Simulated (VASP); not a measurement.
Method: PBE GGA, VASP's PBE PAW potentials (set 64) (plane waves; VASP).

VASP input:

### POSCAR
```
Ta
1
   -1.5933412972     1.5933412972     1.6597305179
    1.5933412972    -1.5933412972     1.6597305179
    1.5933412972     1.5933412972    -1.6597305179
Ta
1
Direct
  0.0000000000   0.0000000000   0.0000000000
```

### INCAR
```
SYSTEM = Ta
PREC = Accurate
ENCUT = 480
EDIFF = 1E-7
NELM = 100
ALGO = Normal
LREAL = .FALSE.
LASPH = .TRUE.
ISMEAR = 1
SIGMA = 0.1
GGA = PE
LMAXMIX = 6
LWAVE = .FALSE.
LCHARG = .FALSE.
ISIF = 2
```

File KPOINTS:
```
kpoints
0
gamma
  14 14 14
```

POTCAR, in this order: Ta_pv (PBE.64 set). Program: vasp_std.

Output of the run:

File OSZICAR:
```
       N       E                     dE             d eps       ncg     rms          rms(c)
DAV:   1     0.432740157829E+02    0.43274E+02   -0.63128E+03  4400   0.110E+03
DAV:   2    -0.115270808713E+02   -0.54801E+02   -0.53947E+02  5565   0.240E+02
DAV:   3    -0.121388941233E+02   -0.61181E+00   -0.60140E+00  5016   0.255E+01
DAV:   4    -0.121422119271E+02   -0.33178E-02   -0.33143E-02  4947   0.162E+00
DAV:   5    -0.121422355266E+02   -0.23600E-04   -0.23599E-04  4917   0.110E-01    0.153E+01
DAV:   6    -0.118318180106E+02    0.31042E+00   -0.32256E-01  4561   0.713E+00    0.770E+00
DAV:   7    -0.117289008990E+02    0.10292E+00   -0.29825E-01  4604   0.653E+00    0.386E-01
DAV:   8    -0.117275520823E+02    0.13488E-02   -0.37351E-03  4789   0.808E-01    0.967E-02
DAV:   9    -0.117275443061E+02    0.77762E-05   -0.81337E-05  4786   0.120E-01    0.351E-02
DAV:  10    -0.117275398304E+02    0.44757E-05   -0.49051E-06  4894   0.317E-02    0.518E-03
DAV:  11    -0.117275400813E+02   -0.25088E-06   -0.19714E-07  4386   0.637E-03    0.372E-04
DAV:  12    -0.117275400265E+02    0.54782E-07   -0.30589E-09  2292   0.662E-04
   1 F= -.11727540E+02 E0= -.11727572E+02  d E =0.949741E-04
```

**OUTCAR**
```
------------------------ aborting loop because EDIFF is reached ----------------------------------------
  FORCE on cell =-STRESS in cart. coord.  units (eV):
  Direction    XX          YY          ZZ          XY          YZ          ZX
  --------------------------------------------------------------------------------------
  Total        2.2674055      2.2674055      1.5999454      0.0000000      0.0000000      0.0000000
  in kB      215.5383682    215.5383682    152.0899605      0.0000000      0.0000000      0.0000000
  external PRESSURE =     194.3888990 kB  Pullay stress =       0.0000000 kB
  volume of cell :       16.85
      direct lattice vectors                 reciprocal lattice vectors
    -1.593341297  1.593341297  1.659730518     0.000000000  0.313805963  0.301253724
     1.593341297 -1.593341297  1.659730518     0.313805963  0.000000000  0.301253724
     1.593341297  1.593341297 -1.659730518     0.313805963  0.313805963  0.000000000
 POSITION                                       TOTAL-FORCE (eV/Angst)
 -----------------------------------------------------------------------------------
      0.00000      0.00000      0.00000         0.000000     -0.000000     -0.000000
 -----------------------------------------------------------------------------------
    total drift:                                0.000000     -0.000000     -0.000000
  FREE ENERGIE OF THE ION-ELECTRON SYSTEM (eV)
  ---------------------------------------------------
  free  energy   TOTEN  =       -11.7275400265 eV

  energy  without entropy=      -11.7276350006  energy(sigma->0) =      -11.72757168
```
(Selected blocks of OUTCAR.)

The compound is Ta in the bcc structure. This cell was strained or had an atom moved on purpose.
